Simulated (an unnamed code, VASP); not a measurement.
# ZrB2 (ZrB2 strained to the junction's net) in two plane-wave programs

Wanted: the spread between two codes on one cell, functional and k mesh. The structure shown is the end of the unnamed-code relaxation below.

Method: plane waves, with VASP 6.6.1 beside it; PBE with D3(BJ), in the unnamed code.

## Step 1: The starting structure

The structure is hexagonal, space group P6/mmm (No. 191). Conventional cell: a = 3.170 Å, b = 3.170 Å, c = 3.496 Å, α = 90.00°, β = 90.00°, γ = 120.00°. Nearest to Zr lie 12 B at 2.53 Å. Nearest to B lie 3 B at 1.83 Å and 6 Zr at 2.53 Å. Farther neighbours are not listed.

## Step 2: unnamed code: relaxation, PBE with D3(BJ)

The unnamed code runs on its default PAW (the set named soft_2) files.

This run makes the geometry at which the two programs are then compared.

The input, input.yaml:

```yaml
crystal:
  lattice:
    - [3.17, 0.0, 0.0]
    - [-1.585, 2.74530053, 0.0]
    - [0.0, 0.0, 3.5578144654]
  atoms:
    - { symbol: Zr, position: [0.0, 0.0, 0.0] }
    - { symbol: B, position: [0.3333333333, 0.6666666667, 0.5] }
    - { symbol: B, position: [0.6666666667, 0.3333333333, 0.5] }
kpoints:
  mp_grid: { grid: [12, 12, 9] }
scf:
  occupations: { method: fermi_dirac, width: 0.1 }
  max_iter: 150
hamiltonian:
  xc: pbe
  dispersion: d3bj
relax:
  f_tol: 0.01
  max_steps: 40
  cell: { fix: [a, b, angles] }
```

Run with:

```console
$ dft run input.yaml --threads 4 --pin off --max-ram 10240MiB --backend cpu --events-out ev --progress --plain --runs-dir out
```

Numbers of over 12 decimals in the logs are rounded to 6 here.

Output:

```text
Engine: dft, aarch64-unknown-linux-gnu
Pseudopotentials: kind: paw
Pseudopotential: Zr, paw, valence charge 12, recommended cutoff 420 eV (normal), Zr.paw
Pseudopotential: B, paw, valence charge 3, recommended cutoff 420 eV (normal), B.paw
Functional definition: PBE
  parameter kappa = 0.804
  parameter beta = 0.066725
  exchange = pbe_x(kappa = kappa, mu = beta*pi^2/3)
  correlation = pbe_c(beta = beta)
Crystal: 3 atoms, lattice volume = 30.962 Å³
Basis set: ecut = 420 eV, 575 PW (Γ), exchange–correlation on 48×48×48 points (8 copies of the dense FFT grid, shifted against one another)
Bands: 13, of which v1, the nominal top of the filled ones, is band 9 counted from 1 (8 counted from 0)
Symmetry: 24 space group operations
Space group: P6/mmm (ITA 191), of the structure as read, at distance tolerance 3.1e-5 Å
k-points: 95 of 1296
Non-local potential: Zr, projectors of the file, l = 0: 3, l = 1: 2, l = 2: 2, l = 3: 2
Non-local potential: B, projectors of the file, l = 0: 2, l = 1: 2, l = 2: 1
PAW form: soft (Blöchl's): semilocal exchange-correlation on the pseudo side does not see the compensation charge
PAW one-centre angular grid: Zr, 590 points (default); XC on 64 Gauss nodes
PAW one-centre angular grid: B, 110 points (default); XC on 64 Gauss nodes
Initial density: superposition of atomic densities (neutral atoms: chi_scale 0, normalization atom), corrected by the library's trained network
Initial wavefunctions: pseudopotential atomic-orbital guess
Functional: x = pbe(κ = 0.804, μ = 0.219515), c = pbe(β = 0.066725)
SCF iter   1: F=—  HF=-4499.889570 eV  |F-HF|=—  |Δ(HF+E_count)|=         —  Δρ=1.45e-3  dr2=4.68e-4  ethr=1.77e-3  ⟨swp⟩=4.8  Hψ=5988  notcnv=0
preconditioner: auto → none  [metal: Δε(μ)=0.129 eV  Ē_g=8.791 eV  σ=0.100 eV  W_gap=0.31  n_scr=8 (ndim 8)  ℏωp=21.1 eV  f_vac=0.000  D(μ)=0.23/eV (n_scr^D=0)  sad-step TF]
SCF iter   2: F=—  HF=-4499.889567 eV  |F-HF|=—  |Δ(HF+E_count)|=   3.25e-6  Δρ=8.52e-4  dr2=2.43e-4  ethr=2.60e-6  ⟨swp⟩=2.1  Hψ=2726  notcnv=0
SCF iter   3: F=—  HF=-4499.889568 eV  |F-HF|=—  |Δ(HF+E_count)|=   1.36e-6  Δρ=3.41e-4  dr2=3.24e-5  ethr=1.35e-6  ⟨swp⟩=2.1  Hψ=1740  notcnv=0
SCF iter   4: F=—  HF=-4499.889576 eV  |F-HF|=—  |Δ(HF+E_count)|=   8.26e-6  Δρ=1.10e-4  dr2=2.31e-6  ethr=1.80e-7  ⟨swp⟩=2.9  Hψ=2100  notcnv=0
SCF iter   5: F=—  HF=-4499.889576 eV  |F-HF|=—  |Δ(HF+E_count)|=   4.79e-7  Δρ=6.34e-5  dr2=8.95e-7  ethr=1.28e-8  ⟨swp⟩=2.0  Hψ=2109  notcnv=0
SCF iter   6: F=—  HF=-4499.889575 eV  |F-HF|=—  |Δ(HF+E_count)|=   3.24e-7  Δρ=2.24e-5  dr2=1.09e-7  ethr=4.97e-9  ⟨swp⟩=2.8  Hψ=2071  notcnv=0
SCF iter   7: F=-4499.889575 eV  HF=-4499.889575 eV  |F-HF|=6.84e-9  |Δ(HF+E_count)|=   3.97e-8  Δρ=6.67e-6  dr2=8.91e-9  ethr=5.56e-10  ⟨swp⟩=3.9  Hψ=3497  notcnv=0
SCF 1 converged in 7 iterations: F = -4499.889575 eV  dr2 = 8.91e-9
  greatest PAW one-centre occupation: 0.996 electrons in one spin orbital (limit 2), on the Zr atom at site 0 (counted from 0), in its partial waves of l = 0
relax step   1: F+E_penalty+E_count = -4499.88957531 eV  Δ(F+E_penalty+E_count) = +0.000e0 eV  max|allowed force component| = 6.785e-17 eV/Å  Δτ_max = 0.0000 Å  P = -6.939 GPa  Ω = 30.962 Å³  fix = [a, b, alpha, beta, gamma]  reactions: a -6.570, b -6.570 GPa  (7 SCF iters, dr2 threshold 1.00e-7 eV, accepted)
[...]
relax step   2: F+E_penalty+E_count = -4499.89163190 eV  Δ(F+E_penalty+E_count) = -2.057e-3 eV  max|allowed force component| = 5.551e-17 eV/Å  Δτ_max = 0.0000 Å  P = +0.983 GPa  Ω = 29.909 Å³  energy of the carried Pulay correction = +1.354e-3 eV  fix = [a, b, alpha, beta, gamma]  reactions: a -2.469, b -2.469 GPa  (5 SCF iters, dr2 threshold 3.00e-7 eV, accepted)
[...]
relax step   3: F+E_penalty+E_count = -4499.90337253 eV  Δ(F+E_penalty+E_count) = -1.174e-2 eV  max|allowed force component| = 6.168e-17 eV/Å  Δτ_max = 0.0000 Å  P = -3.242 GPa  Ω = 30.443 Å³  energy of the carried Pulay correction = +6.623e-4 eV  fix = [a, b, alpha, beta, gamma]  reactions: a -4.704, b -4.704 GPa  (5 SCF iters, dr2 threshold 3.00e-7 eV, accepted)
[...]
relax step   4: F+E_penalty+E_count = -4499.90342142 eV  Δ(F+E_penalty+E_count) = -4.889e-5 eV  max|allowed force component| = 1.234e-17 eV/Å  Δτ_max = 0.0000 Å  P = -3.082 GPa  Ω = 30.421 Å³  energy of the carried Pulay correction = +6.897e-4 eV  fix = [a, b, alpha, beta, gamma]  reactions: a -4.621, b -4.621 GPa  (3 SCF iters, dr2 threshold 2.54e-7 eV, accepted)
[...]
relax step   5: F+E_penalty+E_count = -4499.90279434 eV  Δ(F+E_penalty+E_count) = +6.271e-4 eV  max|allowed force component| = 4.934e-17 eV/Å  Δτ_max = 0.0000 Å  P = -3.105 GPa  Ω = 30.421 Å³  fix = [a, b, alpha, beta, gamma]  reactions: a -4.634, b -4.634 GPa  stress off target by 4.80e-2 GPa on what of the cell is left free  SCF on the basis re-selected at this cell (its energy is not comparable with the rows above)  (5 SCF iters)
basis re-selected at this cell: Δ(F+E_penalty+E_count) = +6.271e-4 eV, ΔP = -0.023 GPa vs the last step (what re-selecting the basis moved, of the pressure what is left beyond the Pulay correction that the steps carried, after the strain that the cell walked since its last selection, with what the two solves' SCF thresholds leave and, on support functions, any second-order correction that the steps lacked; it is no m [...]
SCF converged after 5 iterations
Free energy (F): -4499.902794 eV
Harris-Foulkes:  -4499.902794 eV  (|F-HF|=1.82e-12)
Internal energy: -4499.894795 eV  (E = F + TS)
E sigma→0 (E₀):  -4499.898795 eV
Entropy (-TS):   -0.007999 eV (-2.666 meV/atom)
Fermi energy:    16.001298 eV
--- Per-component energies (eV) ---
  E_band       = -21.970858
  E_kinetic    = 436.131527
  E_local      = -550.985804  (includes V_loc(G=0)·N_el)
  E_nonlocal   = 100.592989
  E_hartree    = 174.692290
  E_xc         = -229.267395
  E_vxc        = -271.765415  (∫ρ·V_xc dr)
  E_paw        = -3110.937136  (= ΣΔE_a)
  E_vpaw       = -85.328765  (= ΣTr[D̂ρ^β])
  E_aug_tail   = 0.000018  (compensation charges beyond the density's cutoff)
  E_ewald      = -1318.938695
  E_disp       = -1.182588  (pairwise vdW)
  E_smearing   = -0.007999  (= −TS)
  E_closure    = 0.000000  (closes the sum)
  Σ components = -4499.902794   (vs F -4499.902794, Δ=0.00e0)
--- Forces (eV/Å), atoms counted from 1 ---
  atom   1  Zr     0.00000000     0.00000000     0.00000000
  atom   2  B      0.00000000     0.00000000     0.00000000
  atom   3  B     -0.00000000    -0.00000000     0.00000000
  max |Σ_I F_I| component: 1.85e-17 eV/Å
--- Stress (GPa, compression-positive) ---
       -4.633841       0.000000       0.000000
       -0.000000      -4.633841       0.000000
        0.000000       0.000000      -0.048000
  P = ⅓ Tr σ = -3.1052 GPa (-31.052 kbar)
--- Relaxed structure (4 steps of the walk, 4 accepted, 1 SCFs on fresh bases) ---
  F+E_penalty+E_count = -4499.90279434 eV   max|allowed force component| = 4.934e-17 eV/Å   (the final SCF, on the basis selected at the relaxed cell)
  cell:  # Å, volume = 30.4214 Å³
    - [3.170000, 0, 0.0]
    - [-1.585000, 2.745301, 0.0]
    - [0.0, 0.0, 3.495667]
  atoms:
    - { symbol: Zr, position: [0, 0, 0.0] }
    - { symbol: B, position: [0.333333, 0.666667, 0.500000] }
    - { symbol: B, position: [0.666667, 0.333333, 0.500000] }
```

Elapsed: 2.9 s, on 4 threads of Arm Neoverse V1, shared host; peak memory 0.36 GiB.

## Step 3: VASP: single point, PBE with D3(BJ)

The same cell, functional, mesh and smearing now go to VASP, with its own data sets.

Lines of VASP's logs that name or quote its potential files are left out.

The input, INCAR:

```
SYSTEM = ZrB2
PREC = Accurate
ENCUT = 500
EDIFF = 1E-06
NELM = 120
ISMEAR = -1
SIGMA = 0.1
LREAL = .FALSE.
ALGO = Normal
GGA = PE
IVDW = 12
NBANDS = 15
LASPH = .TRUE.
LORBIT = 11
LWAVE = .FALSE.
LCHARG = .FALSE.
ISIF = 2
GGA_COMPAT = .FALSE.
```

The input, POSCAR:

```
ZrB2
1.0
    3.1700000000      0.0000000000      0.0000000000
   -1.5850000000      2.7453005300      0.0000000000
    0.0000000000      0.0000000000      3.4956666938
Zr B
1 2
Direct
    0.0000000000      0.0000000000      0.0000000000
    0.3333333333      0.6666666667      0.5000000000
    0.6666666667      0.3333333333      0.5000000000
```

The input, KPOINTS:

```
Automatic mesh
0
Gamma
12 12 9
0 0 0
```

PAW data sets: Zr_sv and B (PBE family, release 64).

Run with:

```console
$ mpirun -np 1 vasp_std
```

Output:

```text
[banner, memory and clock lines left out]
running    1 mpi-ranks, on    1 nodes
 distrk:  each k-point on    1 cores,    1 groups
 distr:  one band on    1 cores,    1 groups

 POSCAR found type information on POSCAR ZrB
 POSCAR found :  2 types and       3 ions
 LDA part: xc-table for (Slater+PW92), standard interpolation
 POSCAR, INCAR and KPOINTS ok, starting setup
 FFT: planning ... GRIDC
 FFT: planning ... GRID_SOFT
 FFT: planning ... GRID
 WAVECAR not read
 entering main loop
       N       E                     dE             d eps       ncg     rms          rms(c)
DAV:   1     0.103465287436E+03    0.10347E+03   -0.95354E+03  2850   0.116E+03
DAV:   2    -0.233537192782E+02   -0.12682E+03   -0.12167E+03  3627   0.301E+02
DAV:   3    -0.275437807647E+02   -0.41901E+01   -0.41694E+01  4533   0.480E+01
DAV:   4    -0.276257254753E+02   -0.81945E-01   -0.81936E-01  3347   0.592E+00
DAV:   5    -0.276270935995E+02   -0.13681E-02   -0.13681E-02  4378   0.609E-01    0.222E+01
DAV:   6    -0.250200809122E+02    0.26070E+01   -0.61368E+00  3496   0.172E+01    0.898E+00
DAV:   7    -0.249771292631E+02    0.42952E-01   -0.73271E-01  4209   0.542E+00    0.317E+00
DAV:   8    -0.249805700302E+02   -0.34408E-02   -0.10207E-01  3464   0.276E+00    0.540E-01
DAV:   9    -0.249762367716E+02    0.43333E-02   -0.21379E-02  3541   0.114E+00    0.189E-01
DAV:  10    -0.249760270740E+02    0.20970E-03   -0.12356E-03  3366   0.331E-01    0.429E-02
DAV:  11    -0.249760339700E+02   -0.68960E-05   -0.59818E-05  4055   0.741E-02    0.116E-02
DAV:  12    -0.249760325670E+02    0.14031E-05   -0.31118E-06  3325   0.125E-02    0.437E-03
DAV:  13    -0.249760325645E+02    0.24045E-08   -0.34602E-07  1698   0.557E-03
   1 F= -.26158300E+02 E0= -.26154302E+02  d E =-.799587E-02
```

OUTCAR, selected parts (step 3):

```text
ion  position               nearest neighbor table
   1  0.000  0.000  0.000-   2 2.53   3 2.53   2 2.53   3 2.53   3 2.53   3 2.53   2 2.53   2 2.53
                             3 2.53   3 2.53   2 2.53   2 2.53
   2  0.333  0.667  0.500-   3 1.83   3 1.83   3 1.83   1 2.53   1 2.53   1 2.53   1 2.53   1 2.53
                             1 2.53
   3  0.667  0.333  0.500-   2 1.83   2 1.83   2 1.83   1 2.53   1 2.53   1 2.53   1 2.53   1 2.53
                             1 2.53

  LATTYP: Found a hexagonal cell.
 ALAT       =     3.1700000000
 C/A-ratio  =     1.1027339728

 Subroutine GETGRP returns: Found 24 space group operations
 (whereof 24 operations were pure point group operations)

The static configuration has the point symmetry D_6h.

 Found     95 irreducible k-points:

   k-points           NKPTS =     95   k-points in BZ     NKDIM =     95   number of bands    NBANDS=     15

   dimension x,y,z NGX =    24 NGY =   24 NGZ =   28
   dimension x,y,z NGXF=    48 NGYF=   48 NGZF=   56

   ENCUT  =  500.0 eV  36.75 Ry    6.06 a.u.   5.78  5.78  6.37*2*pi/ulx,y,z

   NELECT =      18.0000    total number of electrons

 k-points in reciprocal lattice and weights: Automatic mesh
   0.00000000  0.00000000  0.00000000       0.001
   0.08333333  0.00000000  0.00000000       0.005
   0.16666667  0.00000000  0.00000000       0.005
   0.25000000  0.00000000  0.00000000       0.005
   0.33333333 -0.00000000  0.00000000       0.005
   0.41666667  0.00000000  0.00000000       0.005
   0.50000000  0.00000000  0.00000000       0.002
   0.08333333  0.08333333  0.00000000       0.005
   0.16666667  0.08333333  0.00000000       0.009
[...]
0.33333333  0.25000000  0.44444444       0.019
   0.33333333  0.33333333  0.44444444       0.003

 average (electrostatic) potential at core
       1 -72.6467       2 -21.9190       3 -21.9190

 E-fermi :  10.6765

 k-point     1 :       0.0000    0.0000    0.0000
  band No.  band energies     occupation
    ...
      5      -2.1198      2.00000
      6       7.9209      2.00000
      7       7.9209      2.00000
      8       8.0682      2.00000
      9       8.3871      2.00000
     10      14.0887      0.00000
     11      14.0887      0.00000
     12      14.9631      0.00000
     13      14.9631      0.00000
     14      15.4243      0.00000
    ...

 k-point     2 :       0.0833    0.0000    0.0000
  band No.  band energies     occupation
    ...
      5      -1.9794      2.00000
      6       7.5170      2.00000
      7       7.9281      2.00000
      8       8.1974      2.00000
      9       8.2269      2.00000
     10      14.0017      0.00000
     11      14.0894      0.00000
     12      14.3191      0.00000
     13      14.4006      0.00000
     14      16.0316      0.00000
    ...

 k-point     3 :       0.1667    0.0000    0.0000
  band No.  band energies     occupation
    ...
      5      -1.5749      2.00000
      6       6.5609      2.00000
      7       7.8492      2.00000
      8       7.9178      2.00000
      9       8.4859      2.00000
     10      13.1320      0.00000
     11      13.7764      0.00000
     12      14.0289      0.00000
     13      14.6646      0.00000
     14      16.8735      0.00000
    ...

 Edisp (eV)   -1.18227

  Total      -0.84981    -0.84981     0.03492     0.00000     0.00000     0.00000
  in kB     -44.75611   -44.75611     1.83918     0.00000     0.00000     0.00000
  external pressure =      -29.22 kB  Pullay stress =        0.00 kB

  energy-cutoff  :      500.00
  volume of cell :       30.42
      direct lattice vectors                 reciprocal lattice vectors
     3.170000000  0.000000000  0.000000000     0.315457413  0.182129422  0.000000000
    -1.585000000  2.745300530  0.000000000     0.000000000  0.364258845  0.000000000
     0.000000000  0.000000000  3.495666694     0.000000000  0.000000000  0.286068463

 POSITION                                       TOTAL-FORCE (eV/Angst)
 -----------------------------------------------------------------------------------
      0.00000      0.00000      0.00000        -0.000000      0.000000      0.000000
     -0.00000      1.83020      1.74783         0.000000      0.000000      0.000000
      1.58500      0.91510      1.74783         0.000000      0.000000      0.000000
 -----------------------------------------------------------------------------------
    total drift:                               -0.000000      0.000000      0.000000

  FREE ENERGIE OF THE ION-ELECTRON SYSTEM (eV)
  ---------------------------------------------------
  free  energy   TOTEN  =       -26.1582995257 eV

  energy  without entropy=      -26.1503036534  energy(sigma->0) =      -26.15430159

 total charge
# of ion       s       p       d       tot
------------------------------------------
    1        2.170   6.034   1.786   9.989
    2        0.666   1.247   0.000   1.913
    3        0.666   1.247   0.000   1.913
--------------------------------------------------
tot          3.502   8.527   1.786  13.815

[... 3 further parts left out ...]
```

The run ends at a pressure of -2.92 GPa.

## Step 4: Comparison

Known differences besides the potentials themselves: the cutoff is 420 eV in the unnamed code and 500 eV in VASP; the unnamed code's pressure holds a Pulay correction, VASP's none. Total energies have different zeros and are not compared.

Both answers:

```
      quantity  unnamed  VASP  difference
pressure (GPa)   -3.11  -2.92       -0.18
```

## Step 5: What came out

```json
{"difference in pressure (single point, PBE with D3(BJ))": "-0.18 GPa"}
```

What this shows: The difference in pressure is -0.18 GPa (single point, PBE with D3(BJ)), within the 1 GPa picked in this series as the mark of a large difference. How closely two codes agree says nothing of how well the functional describes the real material.

[Lines on the potential files, build, host, timing and source positions are cut from VASP's logs without a mark.]

[Logs are printed without paths, hosts, clocks, repeated set-up lines and the standing remarks that a program may print on its own settings, such as how far it seeks lower states.]

[Hosts, paths, dates, database ids (printed as entryN), source tags and the programs' standing remarks are cut or masked in the printed files.]

[VASP runs that did not converge can be left out without a line of their own.]
